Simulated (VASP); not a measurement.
AgBr (rock salt): the cohesive energy from VASP (plane waves, PAW) at several levels of theory. Atoms are spin-polarised in a large box without symmetry, with the spin fixed by Hund's rule; no zero-point energy is added. The runs leave out spin–orbit coupling, and the bromine atom's p hole is spread evenly over its three p orbitals, which may not be the lowest state of each functional. Both tend to make the computed cohesive energy too high, by amounts comparable to PBEsol's small error, so that error is no firm measure of the functional.

```json
[
 {"level": "LDA", "cohesive energy (eV/atom)": "3.05", "error against measurement": "+17.8 %"},
 {"level": "PBE", "cohesive energy (eV/atom)": "2.27", "error against measurement": "-12.5 %"},
 {"level": "PBEsol", "cohesive energy (eV/atom)": "2.63", "error against measurement": "+1.6 %"}
]
```

Measured: 2.59 eV/atom at 0 K (as given by CRC Handbook of Chemistry and Physics, Standard Thermodynamic Properties of Chemical Substances; atomisation enthalpy at 298 K (2.576) less the gas atoms' H298-H0 (0.064), plus the solid's thermal (0.065) and zero-point (0.013) energy from a Debye model with theta = 133 K fitted to S(298) = 107.1 J/(mol K); atoms in their measured spin-orbit ground levels; the uncertainty is an estimate of this correction alone).

The cell of the LDA run:

```yaml
crystal:
  lattice:
    - [0.00000, 2.79382, 2.79382]
    - [2.79382, 0.00000, 2.79382]
    - [2.79382, 2.79382, 0.00000]
  atoms:
    - { symbol: Ag, position: [0.00000, 0.00000, 0.00000] }
    - { symbol: Br, position: [0.50000, 0.50000, 0.50000] }
```

Only levels that ran to the end are used. Left out are those held back, those with too coarse a band path, GW runs whose mesh misses a band edge, hybrids' fits of cells that aren't cubic and levels without matching references; a question may draw on a part of the rest.
